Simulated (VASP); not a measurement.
# SiH₂Cl₂: constrained molecular dynamics

SiH₂Cl₂, molecule in box, 5 atoms in the cell. PBE, constrained or biased molecular dynamics; PAW potentials Cl, Si, H (PBE set).

Held coordinates: R 3 1.

## Input

INCAR:
```
PREC = Normal
EDIFF = 1E-5
LREAL = F
ALGO = Normal
NELMIN = 4
ISYM = 0
LWAVE = F
LCHARG = F
IBRION = 0
ISIF = 2
TEBEG = 400
POTIM = 1.0
RANDOM_SEED = 439609 0 0
ENCUT = 260
ISMEAR = 0
SIGMA = 0.02
MDALGO = 2
SMASS = 0
LBLUEOUT = T
NSW = 40
```

KPOINTS:
```
k-points
0
Gamma
  1 1 1
```

ICONST:
```
R 3 1 0
R 3 2 7
A 1 3 2 7
M 3 1 2 7
P 3 1 3 2 7
W 3 1 2.45 9 14 7
cX 3 7
X 1 7
```

POSCAR:
```
SiH2Cl2
1.0
    8.5000000000      0.0000000000      0.0000000000
    0.0000000000      9.0000000000      0.0000000000
    0.0000000000      0.0000000000      9.0000000000
Cl Si H
2 1 2
Direct
    0.3569058800      0.4654777700      0.6629611100
    0.3847764700      0.6421666700      0.3370388900
    0.4948941200      0.5012222300      0.4809388900
    0.5202117600      0.3578333300      0.4051277800
    0.6430941200      0.5710333300      0.5300833300
```

Commands:
```
cat potpaw_PBE.64/Cl/POTCAR potpaw_PBE.64/Si/POTCAR potpaw_PBE.64/H/POTCAR > POTCAR
mpirun -np 1 vasp_gam > vasp.out
```

## Result

- Mean force dA/dxi (eV per unit): -0.22

The thermostat is set to 400 K; after its first fifth the run averages 423 K.

The constraints are off by 4.9e-06 at most, with SHAKETOL = 1e-05.

ICONST:
```
R 3 1 0
R 3 2 7
A 1 3 2 7
M 3 1 2 7
P 3 1 3 2 7
W 3 1 2.45 9 14 7
cX 3 7
X 1 7
```

REPORT:
```
MDALGO =   2
               SCALING =       0
                 CNEXP =     9.000   14.000
           EQUI_REGIME =      0
          SHAKEMAXITER =      1000
              SHAKETOL =   0.100000E-04
          SHAKETOLSOFT =   0.100000E-04
              SHAKESCA =    2.00000000
           RANDOM_SEED =            439609                0                0

   original number of atomic DOF:         12
   number of independent constraints:      1
   number of active DOF:                  11

========================================
         MD step No.       1
========================================

  Atomic velocities initialized by STEP_tb

  >Monit_coord
   mc> R          2.04021
   mc> A          1.92195
   mc> M          1.16850
   mc> P          1.00005
   mc> W          0.87486
   mc> cX         4.20660
   mc> X          0.35691

  SHAKE converged in   11 steps

  >Const_coord
   cc> R    2.04031   2.04031 -0.306055E-05

  >Blue_moon
        lambda        |z|^(-1/2)    GkT           |z|^(-1/2)*(lambda+GkT)
   b_m>  0.508524E+01  0.395865E+01  0.684216E-14  0.201307E+02

  >Energies
                    E_tot             E_pot             E_kin               EPS                ES
[... 57 lines left out ...]
   mc> M          1.25640
   mc> P          0.98283
   mc> W          0.87485
   mc> cX         4.18952
   mc> X          0.37903

  SHAKE converged in    7 steps

  >Const_coord
   cc> R    2.04031   2.04032  0.262416E-05

  >Blue_moon
        lambda        |z|^(-1/2)    GkT           |z|^(-1/2)*(lambda+GkT)
   b_m> -0.268514E+00  0.395865E+01  0.847598E-14 -0.106295E+01

  >Energies
                    E_tot             E_pot             E_kin               EPS                ES
   e_b>   -0.18697486E+02   -0.18850399E+02    0.18937236E+00    0.21512595E-02   -0.38564739E-01

  >Temperature
               T_sim     T_inst
   tmprt>    400.000    399.557

  >Thermostat:
           s(n+1) sdot(n+1)      s(n)   sdot(n)        Qs
   s_b>  -0.09046   0.01117  -0.10171   0.01133   0.00448

           RANDOM_SEED =            439609               30                0
```

Limits: the run is only 0.04 ps long, so its averages are rough.

VASP 6.6.1 took 42 s on 1 core (Intel Xeon Platinum 8488C (Sapphire Rapids)), a shared host.
